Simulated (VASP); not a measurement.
These are PBE GGA with spin-orbit coupling, VASP's PBE PAW potentials (set 64) (plane waves; VASP 6.6.1) values and carry that method's errors.

VASP ran on this input.

**KPOINTS**
```
Regular mesh
0
G
  5 5 1
0 0 0
```

**INCAR**
```
GGA  =  PE
LORBIT  =  11
EDIFF  =  1E-6   ! SCF stop (eV)
MAGMOM  =  30*0.0
LWAVE  =  .FALSE.
LSORBIT  =  .TRUE.
GGA_COMPAT  =  .FALSE.
SIGMA  =  0.2   ! width (eV)
LASPH  =  .TRUE.
SYSTEM  =  CaCd2P2
ISIF  =  2
NELM  =  100
LCHARG  =  .FALSE.
ISMEAR  =  0
ENCUT  =  300   ! plane-wave cut-off (eV)
LMAXMIX  =  4   ! l cut-off of mixed one-centre charges
ALGO  =  Normal
LREAL  =  .FALSE.
PREC  =  Accurate
LNONCOLLINEAR  =  .TRUE.
```

POSCAR:
```
CaCd2P2
1
    4.2923100000     0.0000000000     0.0000000000
   -2.1461550000     3.7172500000     0.0000000000
    0.0000000000     0.0000000000    26.1620000000
Ca Cd P
2 4 4
Direct
  0.0000000000   0.0000000000   0.3651590000
  0.0000000000   0.0000000000   0.6348410000
  0.3333330000   0.6666670000   0.2675640000
  0.6666670000   0.3333330000   0.4627550000
  0.3333330000   0.6666670000   0.5372490000
  0.6666670000   0.3333330000   0.7324360000
  0.6666670000   0.3333330000   0.3002940000
  0.3333330000   0.6666670000   0.4300240000
  0.6666670000   0.3333330000   0.5699760000
  0.3333330000   0.6666670000   0.6997100000
```

POTCAR, in this order: Ca_sv Cd P (PBE.64 set). Program: vasp_ncl.

Output

File OUTCAR:
```
 ion  position               nearest neighbor table
   1  0.000  0.000  0.365-   7 3.00   8 3.00   7 3.00   8 3.00   7 3.00   8 3.00
   2  0.000  0.000  0.635-   9 3.00   9 3.00   9 3.00  10 3.00  10 3.00  10 3.00
   3  0.333  0.667  0.268-   7 2.62   7 2.62   7 2.62
   4  0.667  0.333  0.463-   8 2.62   8 2.62   8 2.62   9 2.81   5 3.15   5 3.15   5 3.15
   5  0.333  0.667  0.537-   9 2.62   9 2.62   9 2.62   8 2.81   4 3.15   4 3.15   4 3.15
   6  0.667  0.333  0.732-  10 2.62  10 2.62  10 2.62
   7  0.667  0.333  0.300-   3 2.62   3 2.62   3 2.62   1 3.00   1 3.00   1 3.00
   8  0.333  0.667  0.430-   4 2.62   4 2.62   4 2.62   5 2.81   1 3.00   1 3.00   1 3.00
   9  0.667  0.333  0.570-   5 2.62   5 2.62   5 2.62   4 2.81   2 3.00   2 3.00   2 3.00
  10  0.333  0.667  0.700-   6 2.62   6 2.62   6 2.62   2 3.00   2 3.00   2 3.00
  LATTYP: Found a hexagonal cell.
 ALAT       =     4.2923100000
 C/A-ratio  =     6.0950863288
 Subroutine PRICEL returns:
 Original cell was already a primitive cell.
 Subroutine GETGRP returns: Found 12 space group operations
The static configuration has the point symmetry D_3d.
The dynamic configuration has the point symmetry D_3d.
The overall configuration has the point symmetry D_3d.
 Subroutine INISYM returns: Found 12 space group operations
 Subroutine IBZKPT returns following result:
 Found      5 irreducible k-points:

 Following reciprocal coordinates:
            Coordinates               Weight
  0.000000  0.000000  0.000000      1.000000
  0.200000 -0.000000  0.000000      6.000000
  0.400000 -0.000000  0.000000      6.000000
  0.200000  0.200000  0.000000      6.000000
  0.400000  0.200000  0.000000      6.000000
   k-points           NKPTS =      5   k-points in BZ     NKDIM =      5   number of bands    NBANDS=    104
   number of dos      NEDOS =    301   number of ions     NIONS =     10
   total plane-waves  NPLWV =  86400
   dimension x,y,z NGX =    24 NGY =   24 NGZ =  150
   dimension x,y,z NGXF=    48 NGYF=   48 NGZF=  300
   ions per type =               2   4   4
   PREC   = accura    normal or accurate (medium, high low for compatibility)
   ISTART =      0    job   : 0-new  1-cont  2-samecut
   ICHARG =      2    charge: 1-file 2-atom 10-const
...
```

File OSZICAR:
```
       N       E                     dE             d eps       ncg     rms          rms(c)
DAV:   1     0.526524853399E+03    0.52652E+03   -0.31385E+04  1168   0.967E+02
DAV:   2     0.412681072054E+01   -0.52240E+03   -0.50749E+03  1160   0.308E+02
DAV:   3    -0.343718953824E+02   -0.38499E+02   -0.38068E+02  1336   0.736E+01
DAV:   4    -0.371691886708E+02   -0.27973E+01   -0.27850E+01  1800   0.156E+01
DAV:   5    -0.374227764936E+02   -0.25359E+00   -0.25351E+00  1672   0.343E+00    0.136E+01
DAV:   6    -0.333335728986E+02    0.40892E+01   -0.11154E+01  1192   0.188E+01    0.110E+01
DAV:   7    -0.333039262728E+02    0.29647E-01   -0.29738E+00  1176   0.584E+00    0.586E+00
DAV:   8    -0.332759321975E+02    0.27994E-01   -0.27965E-01  1192   0.338E+00    0.135E+00
DAV:   9    -0.332720472703E+02    0.38849E-02   -0.41115E-02  1296   0.128E+00    0.627E-01
DAV:  10    -0.332719555487E+02    0.91722E-04   -0.73417E-03  1504   0.341E-01    0.253E-01
DAV:  11    -0.332713708480E+02    0.58470E-03   -0.16162E-03  1280   0.209E-01    0.140E-01
DAV:  12    -0.332709542274E+02    0.41662E-03   -0.16078E-03  1216   0.143E-01    0.698E-02
DAV:  13    -0.332709104927E+02    0.43735E-04   -0.32731E-04  1232   0.640E-02    0.429E-02
DAV:  14    -0.332708432901E+02    0.67203E-04   -0.15055E-04  1176   0.459E-02    0.224E-02
DAV:  15    -0.332708237062E+02    0.19584E-04   -0.52874E-05  1208   0.239E-02    0.143E-02
DAV:  16    -0.332708426522E+02   -0.18946E-04   -0.16827E-05  1056   0.117E-02    0.134E-02
DAV:  17    -0.332709457707E+02   -0.10312E-03   -0.18615E-05  1144   0.130E-02    0.850E-03
DAV:  18    -0.332710079821E+02   -0.62211E-04   -0.57280E-06   848   0.512E-03    0.439E-03
DAV:  19    -0.332711517235E+02   -0.14374E-03   -0.68578E-06   824   0.634E-03    0.356E-03
DAV:  20    -0.332712080496E+02   -0.56326E-04   -0.15802E-06   800   0.255E-03    0.416E-03
DAV:  21    -0.332712392682E+02   -0.31219E-04   -0.99491E-07   768   0.168E-03    0.242E-03
DAV:  22    -0.332712598231E+02   -0.20555E-04   -0.91998E-07   736   0.151E-03    0.435E-04
DAV:  23    -0.332712621948E+02   -0.23717E-05   -0.76570E-08   720   0.695E-04    0.251E-04
DAV:  24    -0.332712631330E+02   -0.93825E-06   -0.44787E-08   656   0.432E-04
   1 F= -.33271263E+02 E0= -.33271018E+02  d E =-.490524E-03  mag=    -0.0000    -0.0000    -0.0000
```

File OUTCAR:
```
------------------------ aborting loop because EDIFF is reached ----------------------------------------
  FORCE on cell =-STRESS in cart. coord.  units (eV):
  Direction    XX          YY          ZZ          XY          YZ          ZX
  --------------------------------------------------------------------------------------
  Total       -0.9710856     -0.9710859     -0.7522848     -0.0000000      0.0000000      0.0000000
  in kB       -3.7272138     -3.7272148     -2.8874142     -0.0000000      0.0000000      0.0000000
  external PRESSURE =      -3.4472809 kB  Pullay stress =       0.0000000 kB
  volume of cell :      417.43
      direct lattice vectors                 reciprocal lattice vectors
     4.292310000  0.000000000  0.000000000     0.232974785  0.134508037  0.000000000
    -2.146155000  3.717250000  0.000000000     0.000000000  0.269016074  0.000000000
     0.000000000  0.000000000 26.162000000     0.000000000  0.000000000  0.038223377
  FREE ENERGIE OF THE ION-ELECTRON SYSTEM (eV)
  ---------------------------------------------------
  free  energy   TOTEN  =       -33.2712631330 eV

  energy  without entropy=      -33.2707726093  energy(sigma->0) =      -33.27101787

 total charge

# of ion       s       p       d       tot
------------------------------------------
    1        2.030   5.844   0.245   8.119
    2        2.030   5.844   0.245   8.119
    3        0.491   0.280   9.496  10.267
    4        0.460   0.352   9.496  10.309
    5        0.460   0.352   9.496  10.309
    6        0.491   0.280   9.496  10.267
    7        1.032   1.465   0.000   2.496
    8        1.029   1.483   0.000   2.512
    9        1.029   1.483   0.000   2.512
   10        1.032   1.465   0.000   2.496
--------------------------------------------------
tot         10.083  18.849  38.475  67.407

 magnetization (x)

# of ion       s       p       d       tot
------------------------------------------
    1        0.000  -0.000  -0.000  -0.000
    2        0.000   0.000  -0.000  -0.000
    3       -0.000  -0.000   0.000  -0.000
    4       -0.000   0.000   0.000  -0.000
    5       -0.000   0.000   0.000  -0.000
    6        0.000   0.000   0.000   0.000
    7        0.000   0.000   0.000   0.000
    8        0.000   0.000   0.000   0.000
    9        0.000   0.000   0.000   0.000
   10        0.000  -0.000   0.000  -0.000
--------------------------------------------------
tot         -0.000  -0.000  -0.000  -0.000

 magnetization (y)

# of ion       s       p       d       tot
------------------------------------------
    1       -0.000  -0.000   0.000   0.000
    2       -0.000  -0.000   0.000  -0.000
    3        0.000   0.000   0.000   0.000
    4        0.000  -0.000  -0.000  -0.000
    5        0.000  -0.000  -0.000  -0.000
    6       -0.000   0.000   0.000   0.000
    7       -0.000   0.000   0.000   0.000
    8        0.000  -0.000   0.000  -0.000
    9        0.000  -0.000   0.000  -0.000
   10       -0.000  -0.000   0.000  -0.000
--------------------------------------------------
tot         -0.000  -0.000  -0.000  -0.000

 magnetization (z)

# of ion       s       p       d       tot
------------------------------------------
    1        0.000   0.000   0.000   0.000
    2        0.000   0.000   0.000   0.000
    3        0.000   0.000   0.000   0.000
    4        0.000   0.000   0.000   0.000
    5        0.000   0.000   0.000   0.000
    6        0.000   0.000   0.000   0.000
    7        0.000   0.000   0.000   0.000
    8        0.000   0.000   0.000   0.000
    9        0.000   0.000   0.000   0.000
   10        0.000   0.000   0.000   0.000
--------------------------------------------------
tot          0.000   0.000   0.000   0.000

 Ion:    1  E_soc:     -0.0057704

 Ion:    2  E_soc:     -0.0057704

 Ion:    3  E_soc:     -0.0565318

 Ion:    4  E_soc:     -0.0586549

 Ion:    5  E_soc:     -0.0586549

 Ion:    6  E_soc:     -0.0565318

 Ion:    7  E_soc:     -0.0011235

 Ion:    8  E_soc:     -0.0010491

 Ion:    9  E_soc:     -0.0010491

 Ion:   10  E_soc:     -0.0011235
```
(Selected blocks of OUTCAR.)

At this cut-off the stress carries a Pulay error, which pulls relaxed volumes low. The cell holds a wide vacuum, so values per volume refer to the whole cell.

The cell is a hypothetical sheet with vacuum, cut from bulk CaCd2P2 and not relaxed. The cut breaks Cd–P bonds: the outer Cd atoms keep three P neighbours, the inner ones have four.
